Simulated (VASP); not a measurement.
# Ca4IN2 (a cell with a defect) in VASP: notebook, part 2 of 2

VASP 6.6.1. Earlier steps stand in the parts before.

## 4. Single point, PBE

The input, INCAR:

```
SYSTEM = Ca4IN2
PREC     = Accurate       ! precision mode
ENCUT    = 520            ! plane-wave cutoff, eV
EDIFF    = 1E-6           ! SCF threshold, eV
ISMEAR   = -1             ! smearing method
SIGMA    = 0.1            ! smearing width, eV
LREAL    = .False.        ! projectors in reciprocal space
LASPH    = .True.         ! aspherical terms in the spheres
NELM     = 60             ! most SCF steps
ALGO     = Fast           ! electronic algorithm
ISIF     = 2              ! what is computed and relaxed
LWAVE    = .False.        ! write WAVECAR
LCHARG   = .False.        ! write CHGCAR
GGA      = PE             ! functional
NBANDS   = 38             ! bands
```

The input, KPOINTS:

```
Automatic mesh
0
Gamma
  4 4 1
  0 0 0
```

The input, POSCAR:

```
Ca4IN2
1.0
    1.9684820000      3.4498010000     -0.0260630000
   -1.9648670000      3.4477140000     -0.0007800000
   -0.1446500000     -0.0886680000     21.9297700000
I N Ca
1 2 4
Direct
    0.6279552059      0.6579066973      0.2419658557
    1.0142947966     -0.0001547920      1.0043705175
    1.0056292106     -0.0617943055      0.4783863905
    0.3470441645      0.3086375190      0.0822641892
    0.6398062027      0.6756727020      0.5885585801
    0.3758396185      0.3274116926      0.4246601715
    0.6316003531      0.6768234012      0.9138815100
```

Potentials or basis: VASP PAW PBE potentials, release 64 (I, N, Ca_sv).

On the command line:

```console
cat potpaw_PBE.64/I/POTCAR potpaw_PBE.64/N/POTCAR potpaw_PBE.64/Ca_sv/POTCAR > POTCAR
mpirun -np 1 vasp_std > vasp.out
```

OUTCAR:

```text
SYSTEM = Ca4IN2
   PREC = Accurate
   ENCUT = 520
   EDIFF = 1E-6
   ISMEAR = -1
   LREAL = .False.
   LASPH = .True.
   NELM = 60
   ISIF = 2
   GGA = PE

 ion  position               nearest neighbor table
   1  0.628  0.658  0.242-
   2  0.014  1.000  0.004-
   3  0.006  0.938  0.478-   6 2.42   6 2.45
   4  0.347  0.309  0.082-
   5  0.640  0.676  0.589-
   6  0.376  0.327  0.425-   3 2.42   3 2.45
   7  0.632  0.677  0.914-

  LATTYP: Found a triclinic cell.
 ALAT       =     3.9719929008
 B/A-ratio  =     0.9902915007
 C/A-ratio  =     5.5212652319
 COS(alpha) =     0.0130253967
 COS(beta)  =     0.0133419453
 COS(gamma) =     0.4960832077

  Lattice vectors:

 A1 = (   1.9684820000,   3.4498010000,  -0.0260630000)
 A2 = (   3.9333490000,   0.0020870000,  -0.0252830000)
 A3 = (   0.1446500000,   0.0886680000, -21.9297700000)

Analysis of symmetry for initial positions (statically):
=====================================================================
 Subroutine PRICEL returns:
 Original cell was already a primitive cell.

 Routine SETGRP: Setting up the symmetry group for a
 triclinic supercell.

 Subroutine GETGRP returns: Found  1 space group operations
 (whereof  1 operations were pure point group operations)
 out of a pool of  2 trial point group operations.

The static configuration has the point symmetry C_1 .

Analysis of symmetry for dynamics (positions and initial velocities):
=====================================================================
 Subroutine PRICEL returns:
 Original cell was already a primitive cell.

[... 118 lines left out ...]
   EFERMI_NEDOS =   21; number of points for ismear=-14 and -15
   IALGO  =     68    algorithm
   IMIX   =      4    mixing-type and parameters
     AMIX     =   0.40;   BMIX     =  1.00
     AMIX_MAG =   1.60;   BMIX_MAG =  1.00
  volume/ion in A,a.u.               =      42.49       286.77
  Fermi-wavevector in a.u.,A,eV,Ry     =   0.943819  1.783558 12.119980  0.890793
  Thomas-Fermi vector in A             =   2.071563
   LORBIT       =      0    0 simple, 1 ext, 2 COOP (PROOUT), +10 PAW based schemes
   GGA     = PE    functional components
   LHFCALC =     F    Hartree Fock is set to
   AEXX    =    0.0000 exact exchange contribution
   IVDW    =     0    specifies the selected vdW correction
   LEPSILON=     F    determine dielectric tensor
   LRPA    =     F    only Hartree local field effects (RPA)
 non-spin polarized calculation
 RMM-DIIS sequential band-by-band and
  energy-cutoff  :      520.00
  volume of cell :      297.46
 maximum number of plane-waves:      8065
 NGX is ok and might be reduce to    30
   NGX = 15   NGY = 15   NGZ = 81

 number of electron      57.0000002 magnetization

 Free energy of the ion-electron system (eV)
  ---------------------------------------------------
  ext. energy  EPLUGINS =         0.00000000
  ---------------------------------------------------
  free energy    TOTEN  =       -25.29034234 eV

  energy without entropy =      -25.07572271  energy(sigma->0) =      -25.18303253

 E-fermi :   0.6369     XC(G=0):  -6.7948

 val. band max:        0.6253530370   @ k =   0.0000   0.0000   0.0000
 cond. band min:       0.7656004110   @ k =   0.0000   0.0000   0.0000
 fundamental gap:      0.1402473739
 Fermi energy:         0.6369265456

 k-point     1 :       0.0000    0.0000    0.0000
  band No.  band energies     occupation
      1     -41.9142      2.00000
      2     -41.5141      2.00000
      3     -41.0645      2.00000
      4     -39.7593      2.00000
      5     -22.8535      2.00000
      6     -22.8363      2.00000
[... 399 lines left out ...]
     37       3.2576      0.00000
     38       3.6818      0.00000

------------------------ aborting loop because EDIFF is reached ----------------------------------------

  FORCE on cell =-STRESS in cart. coord.  units (eV):
  Direction    XX          YY          ZZ          XY          YZ          ZX
  --------------------------------------------------------------------------------------
  -------------------------------------------------------------------------------------
  Total       -6.1766309     -6.4659787    -22.7957459     -0.4593780      0.3906402     -0.1979911
  in kB      -33.2681284    -34.8265931   -122.7808197     -2.4742692      2.1040386     -1.0664054
  external PRESSURE =     -63.6251804 kB  Pullay stress =       0.0000000 kB

 VOLUME and BASIS-vectors are now :
 -----------------------------------------------------------------------------
  energy-cutoff  :      520.00
  volume of cell :      297.46
      direct lattice vectors                 reciprocal lattice vectors
     1.968482000  3.449801000 -0.026063000     0.254173958  0.144855341  0.002262235
    -1.964867000  3.447714000 -0.000780000    -0.254320280  0.145108795 -0.001090797
    -0.144650000 -0.088668000 21.929770000     0.000293034  0.000177318  0.045602763

 POSITION                                       TOTAL-FORCE (eV/Angst)
 -----------------------------------------------------------------------------------
     -0.09158      4.41314      5.28938        -0.004528     -0.004115     -0.499542
     -1.93706      3.49611      0.09469         0.041689      0.077255      0.421892
     -1.90157      3.21167     10.49003         0.017488      0.123520     -0.034287
      0.06482      2.25403      1.79475        -0.005672     -0.012885     -2.075392
     -0.15330      4.48454     12.88975        -0.071174      0.029873     -2.080205
      0.03509      2.38774      9.30265         0.050909     -0.150244      1.711664
     -0.21877      4.43136     20.02422        -0.028712     -0.063403      2.555871
 -----------------------------------------------------------------------------------
    total drift:                               -0.000214     -0.000095     -0.001586

  FREE ENERGIE OF THE ION-ELECTRON SYSTEM (eV)
  ---------------------------------------------------
  free  energy   TOTEN  =       -25.2903423378 eV

  energy  without entropy=      -25.0757227147  energy(sigma->0) =      -25.18303253
```

It took 3.2 min on 1 thread of Intel Xeon 6975P-C (Granite Rapids), shared host; peak memory 0.44 GiB.

Results:

```yaml
Free_energy: -25.2903 eV
Pressure: -6.4 GPa
Largest_force: 2.557 eV/Å
Band_gap_on_the_k_mesh: none (metal or under the smearing width)
```

Forces in eV/Å, atoms in the order of the input:
```
I   -0.005 -0.004 -0.500
N    0.042  0.077  0.422
N    0.017  0.124 -0.034
Ca  -0.006 -0.013 -2.075
Ca  -0.071  0.030 -2.080
Ca   0.051 -0.150  1.712
Ca  -0.029 -0.063  2.556
```

Caveat: the k mesh is coarse (spacing up to 0.46 Å⁻¹), so the values aren't converged; an odd number of electrons without spin polarisation forces a metal; a magnetic or distorted state may lie lower. Spin-orbit coupling is left out, which matters for the levels of I.
